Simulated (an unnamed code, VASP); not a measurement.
# TeWSe: VASP beside the unnamed code

Aim: how closely do two programs agree when they are given the same cell, functional and k mesh? The structure shown is the end of the VASP relaxation below.

Program: the unnamed code. Level of theory: plane waves, with VASP 6.6.1 beside it; single point at PBE and band structure at PBE. Results are calculated unless marked as measured.

### Step 1. The structure

The cell holds 3 atoms: 1 W, 1 Se and 1 Te. Cell: a = 3.927 Å, b = 3.927 Å, c = 12.000 Å, α = 90.0°, β = 90.0°, γ = 120.0°. Vacuum lies along c.

Coordinates:

```xyz
3
Lattice="3.9269 0.0000 0.0000 -1.9634 3.4008 0.0000 0.0000 0.0000 12.0000" Properties=species:S:1:pos:R:3
W     0.0000    2.2672    6.0814
Se    1.9634    1.1336    7.5450
Te    1.9634    1.1336    4.3736
```

### Step 2. VASP: relaxation, PBE

This run makes the geometry at which the two programs are then compared.

Lines of VASP's logs that name or quote its potential files are left out.

INCAR

```
SYSTEM = TeWSe
PREC = Accurate
ENCUT = 400
EDIFF = 1E-06
NELM = 100
ISMEAR = 0
SIGMA = 0.05
LREAL = .FALSE.
ALGO = Normal
GGA = PE
NBANDS = 15
LASPH = .TRUE.
LWAVE = .FALSE.
LCHARG = .FALSE.
KPAR = 4
IBRION = 2
NSW = 60
ISIF = 2
EDIFFG = -0.01
```

POSCAR

```
TeWSe
1.0
    3.9268812750      0.0000000000      0.0000000000
   -1.9634406375      3.4007789418      0.0000000000
    0.0000000000      0.0000000000     12.0000000000
W Se Te
1 1 1
Direct
    0.3333333333      0.6666666667      0.5000000000
    0.6666666667      0.3333333333      0.6597550126
    0.6666666667      0.3333333333      0.3402449875
```

KPOINTS

```
Automatic mesh
0
Gamma
6 6 1
0 0 0
```

PAW data sets: W, Se and Te (PBE family, release 64).

Run with:

```console
$ mpirun -np 8 vasp_std
```

Numbers of over 12 decimals in the logs are rounded to 6 here.

The program printed:

```text
[banner, memory and clock lines left out]
running    8 mpi-ranks, on    1 nodes
 distrk:  each k-point on    2 cores,    4 groups
 distr:  one band on    1 cores,    2 groups

 POSCAR found type information on POSCAR W SeTe
 POSCAR found :  3 types and       3 ions
|                                                                             |
|           W    W    AA    RRRRR   N    N  II  N    N   GGGG   !!!           |
|           W    W   A  A   R    R  NN   N  II  NN   N  G    G  !!!           |
|           W    W  A    A  R    R  N N  N  II  N N  N  G       !!!           |
|           W WW W  AAAAAA  RRRRR   N  N N  II  N  N N  G  GGG   !            |
|           WW  WW  A    A  R   R   N   NN  II  N   NN  G    G                |
|           W    W  A    A  R    R  N    N  II  N    N   GGGG   !!!           |
|                                                                             |
|     For optimal performance we recommend to set                             |
|       NCORE = 2 up to number-of-cores-per-socket                            |
|     NCORE specifies how many cores store one orbital (NPAR=cpu/NCORE).      |
|     This setting can greatly improve the performance of VASP for DFT.       |
|     The default, NCORE=1 might be grossly inefficient on modern             |
|     multi-core architectures or massively parallel machines. Do your        |
|     Unfortunately you need to use the default for GW and RPA                |
|     calculations (for HF NCORE is supported but not extensively tested      |
|     yet).                                                                   |
|                                                                             |

 LDA part: xc-table for (Slater+PW92), standard interpolation
|                                                                             |
|           W    W    AA    RRRRR   N    N  II  N    N   GGGG   !!!           |
|           W    W   A  A   R    R  NN   N  II  NN   N  G    G  !!!           |
|           W    W  A    A  R    R  N N  N  II  N N  N  G       !!!           |
|           W WW W  AAAAAA  RRRRR   N  N N  II  N  N N  G  GGG   !            |
|           WW  WW  A    A  R   R   N   NN  II  N   NN  G    G                |
|           W    W  A    A  R    R  N    N  II  N    N   GGGG   !!!           |
|                                                                             |
|     The number of bands has been changed from the values supplied in        |
|     The orbitals not found in the WAVECAR file will be initialized with     |
|     random numbers, which is usually adequate. For correlated               |
|     calculations, however, you should redo the groundstate calculation.     |
|     I found NBANDS = 15. Now, NBANDS = 16.                                  |
|                                                                             |

 POSCAR, INCAR and KPOINTS ok, starting setup
 FFT: planning ... GRIDC
 FFT: planning ... GRID_SOFT
 FFT: planning ... GRID
 WAVECAR not read
 entering main loop
       N       E                     dE             d eps       ncg     rms          rms(c)
DAV:   1     0.720622953590E+02    0.72062E+02   -0.55209E+03   224   0.702E+02
DAV:   2    -0.125391472222E+02   -0.84601E+02   -0.78809E+02   320   0.133E+02
DAV:   3    -0.198246103864E+02   -0.72855E+01   -0.72296E+01   304   0.443E+01
DAV:   4    -0.199728136283E+02   -0.14820E+00   -0.14813E+00   304   0.744E+00
DAV:   5    -0.199744601541E+02   -0.16465E-02   -0.16465E-02   328   0.719E-01    0.112E+01
DAV:   6    -0.191814212494E+02    0.79304E+00   -0.69050E+00   328   0.158E+01    0.740E+00
DAV:   7    -0.182034339638E+02    0.97799E+00   -0.32819E+00   328   0.121E+01    0.366E+00
DAV:   8    -0.180603141446E+02    0.14312E+00   -0.39537E-01   296   0.393E+00    0.533E-01
DAV:   9    -0.180582448362E+02    0.20693E-02   -0.48227E-02   312   0.121E+00    0.427E-01
DAV:  10    -0.180564333850E+02    0.18115E-02   -0.16101E-03   312   0.227E-01    0.254E-01
DAV:  11    -0.180549340127E+02    0.14994E-02   -0.15383E-03   304   0.204E-01    0.971E-02
DAV:  12    -0.180547326869E+02    0.20133E-03   -0.29003E-04   328   0.918E-02    0.670E-02
DAV:  13    -0.180547567434E+02   -0.24057E-04   -0.59618E-04   232   0.129E-01    0.371E-02
DAV:  14    -0.180548202516E+02   -0.63508E-04   -0.38833E-05   256   0.419E-02    0.228E-02
DAV:  15    -0.180548801431E+02   -0.59892E-04   -0.17918E-05   224   0.304E-02    0.161E-02
DAV:  16    -0.180549082103E+02   -0.28067E-04   -0.13685E-05   256   0.241E-02    0.114E-02
DAV:  17    -0.180549166063E+02   -0.83960E-05   -0.34618E-06   280   0.101E-02    0.712E-03
DAV:  18    -0.180549170153E+02   -0.40895E-06   -0.64493E-07   224   0.621E-03
   1 F= -.18054917E+02 E0= -.18054917E+02  d E =-.180549E+02
[...]
2 F= -.18827508E+02 E0= -.18827508E+02  d E =-.772591E+00
[...]
3 F= -.19245683E+02 E0= -.19244882E+02  d E =-.119077E+01
[...]
4 F= -.19245692E+02 E0= -.19244796E+02  d E =-.119078E+01
[...]
5 F= -.19251672E+02 E0= -.19250885E+02  d E =-.597931E-02
[...]
6 F= -.19252497E+02 E0= -.19251705E+02  d E =-.680465E-02
 curvature:  -0.48 expect dE=-0.134E-03 dE for cont linesearch -0.281E-07
 trial: gam=-0.01227 g(F)=  0.280E-03 g(S)=  0.000E+00 ort =-0.295E-04 (trialstep = 0.119E+01)
 search vector abs. value=  0.283E-03
 bond charge predicted
       N       E                     dE             d eps       ncg     rms          rms(c)
DAV:   1    -0.192526509201E+02   -0.15404E-03   -0.15466E-02   224   0.637E-01    0.573E-02
DAV:   2    -0.192526906998E+02   -0.39780E-04   -0.57696E-04   256   0.145E-01    0.425E-02
DAV:   3    -0.192526886816E+02    0.20182E-05   -0.10394E-05   304   0.244E-02    0.247E-02
DAV:   4    -0.192526869901E+02    0.16915E-05   -0.32275E-06   256   0.121E-02    0.108E-02
DAV:   5    -0.192526860426E+02    0.94750E-06   -0.77181E-07   248   0.674E-03
   7 F= -.19252686E+02 E0= -.19251900E+02  d E =-.189149E-03
 trial-energy change:   -0.000189  1 .order   -0.000194   -0.000335   -0.000053
 step:   1.4494(harm=  1.4182)  dis= 0.00425  next Energy=   -19.252692 (dE=-0.195E-03)
 reached required accuracy - stopping structural energy minimisation
```

Parts of OUTCAR (step 2):

```text
ion  position               nearest neighbor table
   1  0.333  0.667  0.500-   3 2.97   3 2.97   3 2.97   2 2.97   2 2.97   2 2.97
   2  0.667  0.333  0.660-   1 2.97   1 2.97   1 2.97
   3  0.667  0.333  0.340-   1 2.97   1 2.97   1 2.97

  LATTYP: Found a hexagonal cell.
 ALAT       =     3.9268812750
 C/A-ratio  =     3.0558601495

 Subroutine GETGRP returns: Found  6 space group operations
 (whereof  6 operations were pure point group operations)

The static configuration has the point symmetry C_3v.

 Found      7 irreducible k-points:

   k-points           NKPTS =      7   k-points in BZ     NKDIM =      7   number of bands    NBANDS=     16

   dimension x,y,z NGX =    28 NGY =   28 NGZ =   80
   dimension x,y,z NGXF=    56 NGYF=   56 NGZF=  160

   ENCUT  =  400.0 eV  29.40 Ry    5.42 a.u.   6.40  6.40 19.57*2*pi/ulx,y,z

   NELECT =      18.0000    total number of electrons

 k-points in reciprocal lattice and weights: Automatic mesh
   0.00000000  0.00000000  0.00000000       0.028
   0.16666667 -0.00000000  0.00000000       0.167
   0.33333333 -0.00000000  0.00000000       0.167
   0.50000000  0.00000000  0.00000000       0.083
   0.16666667  0.16666667  0.00000000       0.167
   0.33333333  0.16666667  0.00000000       0.333
   0.33333333  0.33333333  0.00000000       0.056

 average (electrostatic) potential at core
       1 -46.5275       2 -58.5695       3 -94.5704

 E-fermi :  -0.1095

 k-point     1 :       0.0000    0.0000    0.0000
  band No.  band energies     occupation
    ...
      4      -3.2213      2.00000
      5      -3.2213      2.00000
      6      -1.8771      2.00000
      7      -1.8771      2.00000
      8      -1.0713      2.00000
      9       0.1739      0.00000
     10       1.6674      0.00000
     11       1.6674      0.00000
     12       2.1332      0.00000
     13       2.1332      0.00000
    ...

 k-point     2 :       0.1667   -0.0000    0.0000
  band No.  band energies     occupation
    ...
      5      -3.0705      2.00000
      6      -2.4705      2.00000
      7      -2.1574      2.00000
      8      -0.9306      2.00000
      9      -0.2399      1.99978
     10       1.3814      0.00000
     11       1.6166      0.00000
     12       1.6589      0.00000
     13       2.1671      0.00000
     14       3.6858      0.00000
    ...

 k-point     3 :       0.3333   -0.0000    0.0000
  band No.  band energies     occupation
    ...
      5      -3.4282      2.00000
      6      -3.0065      2.00000
      7      -2.2663      2.00000
      8      -1.1718      2.00000
      9      -0.8475      2.00000
     10       0.9176      0.00000
     11       1.0744      0.00000
     12       1.9730      0.00000
     13       2.7907      0.00000
     14       4.0432      0.00000
    ...

  Total       -8.6272591     -8.6272591      0.0321387      0.0000000      0.0000000      0.0000000
  in kB      -86.2533567    -86.2533567      0.3213156      0.0000000      0.0000000      0.0000000
  external PRESSURE =     -57.3951326 kB  Pullay stress =       0.0000000 kB

  energy-cutoff  :      400.00
  volume of cell :      160.25
      direct lattice vectors                 reciprocal lattice vectors
     3.926881275  0.000000000  0.000000000     0.254655012  0.147025140  0.000000000
    -1.963440637  3.400778942  0.000000000     0.000000000  0.294050280  0.000000000
     0.000000000  0.000000000 12.000000000     0.000000000  0.000000000  0.083333333

 POSITION                                       TOTAL-FORCE (eV/Angst)
 -----------------------------------------------------------------------------------
     -0.00000      2.26719      6.08141        -0.000000      0.000000     -0.002706
      1.96344      1.13359      7.54501         0.000000     -0.000000      0.009478
      1.96344      1.13359      4.37358        -0.000000      0.000000     -0.006772
 -----------------------------------------------------------------------------------
    total drift:                                0.000000     -0.000000      0.000343

  FREE ENERGIE OF THE ION-ELECTRON SYSTEM (eV)
  ---------------------------------------------------
  free  energy   TOTEN  =       -19.2526860426 eV

  energy  without entropy=      -19.2511136594  energy(sigma->0) =      -19.25189985

 reached required accuracy - stopping structural energy minimisation

[... 3 further parts left out ...]
```

This run has no spin polarisation, although W can carry a moment. The data set W keeps the semicore shell frozen, which is cheaper and a little less accurate. The run keeps the 6 symmetry operations of its start, so it cannot find a distortion of lower symmetry.

### Step 3. The unnamed code: single point, PBE

The unnamed code runs on its default PAW (the set named soft_2) files.

The same cell, functional, mesh and smearing now go to the unnamed code, which takes its cutoff from its data sets.

input.yaml

```yaml
crystal:
  lattice:
    - [3.92688127, 0.0, 0.0]
    - [-1.96344064, 3.40077894, 0.0]
    - [0.0, 0.0, 12.0]
  atoms:
    - { symbol: W, position: [0.33333333, 0.66666667, 0.50678453] }
    - { symbol: Se, position: [0.66666667, 0.33333333, 0.6287505] }
    - { symbol: Te, position: [0.66666667, 0.33333333, 0.36446498] }
hamiltonian:
  xc: pbe
  pseudopotentials: { kind: paw }
kpoints:
  mp_grid: { grid: [6, 6, 1] }
scf:
  occupations: { method: gaussian, width: 0.05 }
  n_extra_bands: 4
output:
  forces: true
  eigenvalues: true
```

Run with:

```console
$ dft run input.yaml --threads 2 --pin off --max-ram 4608MiB --backend cpu --events-out ev --progress --plain --runs-dir out
```

The program printed:

```text
scf.n_extra_bands = 4 over 23 filled bands (N_el = 46.0): the run solves 27 bands
Engine: dft, aarch64-unknown-linux-gnu
Pseudopotentials: kind: paw
Pseudopotential: W, paw, valence charge 14, recommended cutoff 420 eV (normal), W.paw
Pseudopotential: Se, paw, valence charge 16, recommended cutoff 420 eV (normal), Se.paw
Pseudopotential: Te, paw, valence charge 16, recommended cutoff 420 eV (normal), Te.paw
Functional definition: PBE
  parameter kappa = 0.804
  parameter beta = 0.066725
  exchange = pbe_x(kappa = kappa, mu = beta*pi^2/3)
  correlation = pbe_c(beta = beta)
Crystal: 3 atoms, lattice volume = 160.253 Å³
Basis set: ecut = 420 eV, 3173 PW (Γ), exchange–correlation on 54×54×162 points (8 copies of the dense FFT grid, shifted against one another)
Bands: 27, of which v1, the nominal top of the filled ones, is band 23 counted from 1 (22 counted from 0)
Symmetry: 6 space group operations
Space group: P3m1 (ITA 156), of the structure as read, at distance tolerance 5.4e-5 Å
k-points: 7 of 36 (time reversal used)
Non-local potential: W, projectors of the file, l = 0: 3, l = 1: 2, l = 2: 2, l = 3: 1
Non-local potential: Se, projectors of the file, l = 0: 2, l = 1: 2, l = 2: 3, l = 3: 1
Non-local potential: Te, projectors of the file, l = 0: 2, l = 1: 2, l = 2: 2, l = 3: 2
PAW form: soft (Blöchl's): semilocal exchange-correlation on the pseudo side does not see the compensation charge
PAW one-centre angular grid: W, 590 points (default); XC on 64 Gauss nodes
PAW one-centre angular grid: Se, 590 points (default); XC on 64 Gauss nodes
PAW one-centre angular grid: Te, 590 points (default); XC on 64 Gauss nodes
Initial density: superposition of atomic densities (neutral atoms: chi_scale 0, normalization atom), corrected by the library's trained network
Initial wavefunctions: pseudopotential atomic-orbital guess
Functional: x = pbe(κ = 0.804, μ = 0.219515), c = pbe(β = 0.066725)
SCF iter   1: F=—  HF=-22833.493904 eV  |F-HF|=—  |Δ(HF+E_count)|=         —  Δρ=3.81e-3  dr2=2.45e-2  ethr=1.77e-3  ⟨swp⟩=6.9  Hψ=820  notcnv=0
preconditioner: auto → LDOS  [insulator: Δε(μ)=0.264 eV  Ē_g=6.568 eV  σ=0.050 eV  W_gap=0.50  n_scr=38 (ndim 8)  ℏωp=12.4 eV  f_vac=0.479  D(μ)=1.25/eV (n_scr^D=4)  ε∞_Penn≈4.6  β→1.0]
SCF iter   2: F=—  HF=-22833.510826 eV  |F-HF|=—  |Δ(HF+E_count)|=   1.69e-2  Δρ=2.63e-3  dr2=6.83e-2  ethr=5.32e-5  ⟨swp⟩=3.0  Hψ=344  notcnv=0  defer=1
SCF iter   3: F=—  HF=-22833.505812 eV  |F-HF|=—  |Δ(HF+E_count)|=   5.01e-3  Δρ=2.02e-3  dr2=3.58e-2  ethr=5.32e-5  ⟨swp⟩=3.0  Hψ=298  notcnv=0  defer=1
SCF iter   4: F=—  HF=-22833.501292 eV  |F-HF|=—  |Δ(HF+E_count)|=   4.52e-3  Δρ=5.28e-4  dr2=2.91e-3  ethr=5.32e-5  ⟨swp⟩=2.0  Hψ=250  notcnv=0  defer=1
SCF iter   5: F=—  HF=-22833.500902 eV  |F-HF|=—  |Δ(HF+E_count)|=   3.90e-4  Δρ=1.55e-4  dr2=1.28e-4  ethr=6.32e-6  ⟨swp⟩=2.0  Hψ=212  notcnv=0  defer=1
SCF iter   6: F=—  HF=-22833.500887 eV  |F-HF|=—  |Δ(HF+E_count)|=   1.57e-5  Δρ=3.29e-5  dr2=3.27e-6  ethr=2.79e-7  ⟨swp⟩=2.0  Hψ=248  notcnv=0  defer=1
SCF iter   7: F=—  HF=-22833.500886 eV  |F-HF|=—  |Δ(HF+E_count)|=   1.19e-6  Δρ=1.15e-5  dr2=1.61e-7  ethr=7.11e-9  ⟨swp⟩=2.6  Hψ=356  notcnv=0  defer=1
SCF iter   8: F=-22833.500886 eV  HF=-22833.500886 eV  |F-HF|=4.49e-9  |Δ(HF+E_count)|=   1.08e-7  Δρ=2.72e-6  dr2=1.02e-8  ethr=2.17e-10  ⟨swp⟩=8.0  Hψ=902  notcnv=0
SCF 1 converged in 8 iterations: F = -22833.500886 eV  dr2 = 1.02e-8
  greatest PAW one-centre occupation: 1.000 electrons in one spin orbital (limit 2), on the Se atom at site 1 (counted from 0), in its partial waves of l = 2
SCF converged after 8 iterations
Free energy (F): -22833.500886 eV
Harris-Foulkes:  -22833.500886 eV  (|F-HF|=4.49e-9)
Internal energy: -22833.499317 eV  (E = F + TS)
E sigma→0 (E₀):  -22833.500101 eV
Entropy (-TS):   -0.001569 eV (-0.523 meV/atom)
Fermi energy:    2.699926 eV
--- Per-component energies (eV) ---
  E_band       = -1188.797219
  E_kinetic    = 739.623942
  E_local      = -14625.902378  (includes V_loc(G=0)·N_el)
  E_nonlocal   = -903.241009
  E_hartree    = 7161.646380
  E_xc         = -490.349826
  E_vxc        = -434.357449  (∫ρ·V_xc dr)
  E_paw        = -15137.294293  (= ΣΔE_a)
  E_vpaw       = -288.208186  (= ΣTr[D̂ρ^β])
  E_aug_tail   = -0.000839  (compensation charges beyond the density's cutoff)
  E_ewald      = 422.018706
  E_smearing   = -0.001569  (= −TS)
  E_closure    = -0.000000  (closes the sum)
  Σ components = -22833.500886   (vs F -22833.500886, Δ=0.00e0)
--- Forces (eV/Å), atoms counted from 1 ---
  atom   1  W      0.00000000     0.00000000     0.00173976
  atom   2  Se     0.00000000    -0.00000000     0.06741224
  atom   3  Te    -0.00000000    -0.00000000    -0.06914905
  max |Σ_I F_I| component: 2.95e-6 eV/Å
--- Band table (eV; the first three rows and the last of 7) ---
  k-point 0: bands = [... 19 lower, 0.9149, 0.9149, 1.7084, 2.9741, 4.4627, 4.4627, 4.9298, 4.9298]
  k-point 1: bands = [... 19 lower, 0.3159, 0.6346, 1.8489, 2.5578, 4.1829, 4.4210, 4.4682, 4.9638]
  k-point 2: bands = [... 19 lower, -0.2239, 0.5257, 1.6133, 1.9456, 3.7317, 3.8897, 4.7802, 5.5978]
  k-point 6: bands = [... 19 lower, -0.8833, 0.0185, 1.3347, 2.1044, 2.6999, 4.4219, 5.2046, 5.5457]
```

It took 3 s on 2 threads of Arm Neoverse N1, shared host; peak memory 0.38 GiB.

### Step 4. Differences

Known differences besides the PAW data sets themselves: the data sets hold 46 valence electrons in the unnamed code (default PAW (the set named soft_2) files) and 18 in VASP; the cutoff is 420 eV in the unnamed code and 400 eV in VASP. Total energies have different zeros and are not compared.

At this near-relaxed geometry the largest component of a force difference is 62 meV/Å.

### Step 5. Further runs

The difference is large enough to ask for its cause, so further runs change the set-up of one program at a time, as the table lists.

```tsv
run	r.m.s. force difference (meV/Å)
as above	28
The unnamed code's larger PAW set (cutoff 880 eV)	31
norm-conserving potentials (cutoff 1170 eV)	27
```

Wall times of the further runs, in the table's order: the unnamed code 14 s and the unnamed code 12 s, on 2 threads of Arm Neoverse N1, shared host.

(Continued in part 2 of 2.)

[Lines on the potential files, build, host, timing and source positions are cut from VASP's logs without a mark.]

[Logs are printed without paths, hosts, clocks, repeated set-up lines and the standing remarks that a program may print on its own settings, such as how far it seeks lower states.]

[Hosts, paths, dates, database ids (printed as entryN), source tags and the programs' standing remarks are cut or masked in the printed files.]
